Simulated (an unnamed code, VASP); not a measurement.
**Cross-check of Ta2H2NO2 (Ta2N(OH)2 MXene monolayer) between VASP and the unnamed code**

Aim: how closely do two programs agree when they are given the same cell, functional and k mesh? The cell is taken from a series of runs on this material, whose earlier steps may have relaxed, scaled, displaced or heated it; both programs get it as it stands.

Method: plane waves, with VASP 6.6.1 beside it; PBE with D3(BJ), in the unnamed code.

**1. Starting point**

The cell holds 7 atoms: 2 H, 2 O, 2 Ta and 1 N. Cell: a = 3.242 Å, b = 3.242 Å, c = 24.638 Å, α = 90.0°, β = 90.0°, γ = 120.0°. Vacuum lies along c.

As a file:

```
H O Ta N
1.0
     3.24197    0.00000    0.00000
    -1.62099    2.80763    0.00000
     0.00000    0.00000   24.63796
H O Ta N
2 2 2 1
Direct
  0.33333 0.66667 0.36529
  0.66667 0.33333 0.63471
  0.33333 0.66667 0.40520
  0.66667 0.33333 0.59480
  0.66667 0.33333 0.45768
  0.33333 0.66667 0.54232
  0.00000 0.00000 0.50000
```

**2. VASP: single point, PBE with D3(BJ)**

With cell and atoms fixed, the geometry can't cause a difference; cores, projectors, grids and the points listed under the comparison can.

Lines of VASP's logs that name or quote its potential files are left out.

Input file INCAR:

```
SYSTEM = Ta2H2NO2
PREC = Accurate
ENCUT = 520
EDIFF = 1E-06
NELM = 120
ISMEAR = -1
SIGMA = 0.02585
LREAL = .FALSE.
ALGO = Normal
GGA = PE
IVDW = 12
NBANDS = 27
LASPH = .TRUE.
LORBIT = 11
LWAVE = .FALSE.
LCHARG = .FALSE.
ISIF = 2
LDIPOL = .TRUE.
IDIPOL = 3
DIPOL = 0.5 0.5 0.5
LVHAR = .TRUE.
GGA_COMPAT = .FALSE.
NELMDL = -8
KPAR = 2
```

Input file POSCAR:

```
Ta2H2NO2
1.0
    3.2419702079      0.0000000000      0.0000000000
   -1.6209851040      2.8076285584      0.0000000000
    0.0000000000      0.0000000000     24.6379577979
H O Ta N
2 2 2 1
Direct
    0.3333333333      0.6666666667      0.3652900161
    0.6666666667      0.3333333333      0.6347099839
    0.3333333333      0.6666666667      0.4051963646
    0.6666666667      0.3333333333      0.5948036354
    0.6666666667      0.3333333333      0.4576817580
    0.3333333333      0.6666666667      0.5423182420
    0.0000000000      0.0000000000      0.5000000000
```

Input file KPOINTS:

```
Automatic mesh
0
Gamma
18 18 1
0 0 0
```

PAW data sets: H, O, Ta_pv and N (PBE family, release 64).

The run is started by

```sh
mpirun -np 2 vasp_std
```

Numbers of over 12 decimals in the logs are rounded to 6 here.

The log of the run:

```text
[banner, memory and clock lines left out]
running    2 mpi-ranks, on    1 nodes
 distrk:  each k-point on    1 cores,    2 groups
 distr:  one band on    1 cores,    1 groups

 POSCAR found type information on POSCAR H O TaN
 POSCAR found :  4 types and       7 ions
 LDA part: xc-table for (Slater+PW92), standard interpolation
 POSCAR, INCAR and KPOINTS ok, starting setup
 FFT: planning ... GRIDC
 FFT: planning ... GRID_SOFT
 FFT: planning ... GRID
 WAVECAR not read
 entering main loop
       N       E                     dE             d eps       ncg     rms          rms(c)
DAV:   1     0.357868216997E+03    0.35787E+03   -0.20960E+04  2318   0.125E+03
DAV:   2    -0.244166151924E+02   -0.38228E+03   -0.37447E+03  2498   0.325E+02
DAV:   3    -0.618619052504E+02   -0.37445E+02   -0.36990E+02  2358   0.101E+02
DAV:   4    -0.631079622028E+02   -0.12461E+01   -0.12311E+01  2729   0.184E+01
DAV:   5    -0.631322435997E+02   -0.24281E-01   -0.24240E-01  2596   0.245E+00
DAV:   6    -0.631329553548E+02   -0.71176E-03   -0.71137E-03  2737   0.431E-01
DAV:   7    -0.631329813358E+02   -0.25981E-04   -0.25975E-04  2628   0.757E-02
DAV:   8    -0.631329823677E+02   -0.10319E-05   -0.10320E-05  2574   0.154E-02    0.328E+01
DAV:   9    -0.558508638954E+02    0.72821E+01   -0.40891E+01  2610   0.361E+01    0.144E+01
DAV:  10    -0.555828222160E+02    0.26804E+00   -0.23015E+00  2788   0.895E+00    0.718E+00
DAV:  11    -0.555418284684E+02    0.40994E-01   -0.64566E-01  2748   0.588E+00    0.987E-01
DAV:  12    -0.554972444416E+02    0.44584E-01   -0.19518E-01  2796   0.265E+00    0.387E-01
DAV:  13    -0.554956980262E+02    0.15464E-02   -0.49313E-02  2530   0.973E-01    0.207E-01
DAV:  14    -0.554947694558E+02    0.92857E-03   -0.60080E-03  2542   0.428E-01    0.819E-02
DAV:  15    -0.554947343639E+02    0.35092E-04   -0.86538E-04  2419   0.190E-01    0.454E-02
DAV:  16    -0.554946415408E+02    0.92823E-04   -0.16872E-04  2748   0.927E-02    0.184E-02
DAV:  17    -0.554945832593E+02    0.58282E-04   -0.11756E-04  2558   0.527E-02    0.112E-02
DAV:  18    -0.554945287326E+02    0.54527E-04   -0.83568E-05  2414   0.259E-02    0.120E-02
DAV:  19    -0.554945267730E+02    0.19596E-05   -0.28199E-05  2242   0.152E-02    0.447E-03
DAV:  20    -0.554945270981E+02   -0.32516E-06   -0.54787E-06  1980   0.670E-03
   1 F= -.56758265E+02 E0= -.56754379E+02  d E =-.777122E-02
```

Hardware: 2 MPI ranks of AMD EPYC 7R43 (Zen 3), shared host.

From OUTCAR (step 2):

```text
ion  position               nearest neighbor table
   1  0.333  0.667  0.365-   3 0.98
   2  0.667  0.333  0.635-   4 0.98
   3  0.333  0.667  0.405-   1 0.98   5 2.28   5 2.28   5 2.28
   4  0.667  0.333  0.595-   2 0.98   6 2.28   6 2.28   6 2.28
   5  0.667  0.333  0.458-   7 2.14   7 2.14   7 2.14   3 2.28   3 2.28   3 2.28   6 2.80   6 2.80
                             6 2.80
   6  0.333  0.667  0.542-   7 2.14   7 2.14   7 2.14   4 2.28   4 2.28   4 2.28   5 2.80   5 2.80
                             5 2.80
   7  0.000  0.000  0.500-   5 2.14   6 2.14   5 2.14   6 2.14   5 2.14   6 2.14

  LATTYP: Found a hexagonal cell.
 ALAT       =     3.2419702079
 C/A-ratio  =     7.5996866775

 Subroutine GETGRP returns: Found 12 space group operations
 (whereof 12 operations were pure point group operations)

The static configuration has the point symmetry D_3d.

 Found     37 irreducible k-points:

   k-points           NKPTS =     37   k-points in BZ     NKDIM =     37   number of bands    NBANDS=     27

   dimension x,y,z NGX =    24 NGY =   24 NGZ =  192
   dimension x,y,z NGXF=    48 NGYF=   48 NGZF=  384

   ENCUT  =  520.0 eV  38.22 Ry    6.18 a.u.   6.03  6.03 45.81*2*pi/ulx,y,z

   NELECT =      41.0000    total number of electrons

 k-points in reciprocal lattice and weights: Automatic mesh
   0.00000000  0.00000000  0.00000000       0.003
   0.05555556  0.00000000  0.00000000       0.019
   0.11111111  0.00000000  0.00000000       0.019
   0.16666667  0.00000000  0.00000000       0.019
   0.22222222 -0.00000000  0.00000000       0.019
   0.27777778  0.00000000  0.00000000       0.019
   0.33333333  0.00000000  0.00000000       0.019
   0.38888889  0.00000000  0.00000000       0.019
   0.44444444 -0.00000000  0.00000000       0.019
[...]
0.33333333  0.27777778  0.00000000       0.037
   0.33333333  0.33333333  0.00000000       0.006

 dipolmoment           0.000000      0.000000      0.000000 electrons x Angstroem

 average (electrostatic) potential at core
       1 -42.2456       2 -42.2456       3 -78.6100       4 -78.6100       5 -44.1212
       6 -44.1212       7 -71.2462

 E-fermi :   0.2316

 k-point     1 :       0.0000    0.0000    0.0000
  band No.  band energies     occupation
    ...
     19      -2.0490      2.00000
     20      -2.0490      2.00000
     21      -0.6406      2.00000
     22      -0.1555      2.00000
     23      -0.0445      1.99995
     24       0.3435      0.02594
     25       1.9827      0.00000
     26       1.9833      0.00000
     27       1.9856      0.00000

 k-point     2 :       0.0556    0.0000    0.0000
  band No.  band energies     occupation
    ...
     19      -2.1369      2.00000
     20      -1.9674      2.00000
     21      -0.5500      2.00000
     22      -0.0555      1.99997
     23      -0.0402      1.99995
     24       0.4087      0.00211
     25       1.8740      0.00000
     26       1.9563      0.00000
     27       2.0462      0.00000

 k-point     3 :       0.1111    0.0000    0.0000
  band No.  band energies     occupation
    ...
     19      -2.3614      2.00000
     20      -1.7397      2.00000
     21      -0.3886      2.00000
     22       0.0322      1.99911
     23       0.0989      1.98828
     24       0.6760      0.00000
     25       1.7266      0.00000
     26       1.9678      0.00000
     27       2.0423      0.00000

 Edisp (eV)   -1.26374

  Total       0.11020     0.11020     0.38561    -0.00000     0.00000     0.00000
  in kB       0.78733     0.78733     2.75490    -0.00000     0.00000     0.00000
  external pressure =        1.44 kB  Pullay stress =        0.00 kB

  energy-cutoff  :      520.00
  volume of cell :      224.26
      direct lattice vectors                 reciprocal lattice vectors
     3.241970208  0.000000000  0.000000000     0.308454408  0.178086235  0.000000000
    -1.620985104  2.807628558  0.000000000     0.000000000  0.356172471  0.000000000
     0.000000000  0.000000000 24.637957798     0.000000000  0.000000000  0.040587780

 POSITION                                       TOTAL-FORCE (eV/Angst)
 -----------------------------------------------------------------------------------
     -0.00000      1.87175      9.00000        -0.000000      0.000000     -0.081025
      1.62099      0.93588     15.63796        -0.000000     -0.000000      0.081025
     -0.00000      1.87175      9.98321        -0.000000      0.000000      0.052717
      1.62099      0.93588     14.65475         0.000000     -0.000000     -0.052717
      1.62099      0.93588     11.27634         0.000000     -0.000000     -0.103495
     -0.00000      1.87175     13.36161        -0.000000     -0.000000      0.103495
      0.00000      0.00000     12.31898        -0.000000     -0.000000      0.000000
 -----------------------------------------------------------------------------------
    total drift:                                0.000000     -0.000000     -0.000000

  FREE ENERGIE OF THE ION-ELECTRON SYSTEM (eV)
  ---------------------------------------------------
  free  energy   TOTEN  =       -56.7582649128 eV

  energy  without entropy=      -56.7504936954  energy(sigma->0) =      -56.75437930

 vacuum level on the upper side and lower side of the slab         3.016         3.016

 total charge
# of ion       s       p       d       tot
------------------------------------------
    1        0.595   0.117   0.000   0.713
    2        0.595   0.117   0.000   0.713
    3        1.552   3.569   0.000   5.122
    4        1.552   3.569   0.000   5.122
    5        0.265   6.188   2.509   8.962
    6        0.265   6.188   2.509   8.962
    7        1.234   2.551   0.000   3.785
--------------------------------------------------
tot          6.059  22.300   5.019  33.378

[... 3 further parts left out ...]
```

This run has no spin polarisation. Its electron count is odd, so without a moment it is a metal by construction.

(Continued in part 2 of 2.)

[Lines on the potential files, build, host, timing and source positions are cut from VASP's logs without a mark.]

[Logs are printed without paths, hosts, clocks, repeated set-up lines and the standing remarks that a program may print on its own settings, such as how far it seeks lower states.]

[Hosts, paths, dates, database ids (printed as entryN), source tags and the programs' standing remarks are cut or masked in the printed files.]

[VASP runs that did not converge can be left out without a line of their own.]
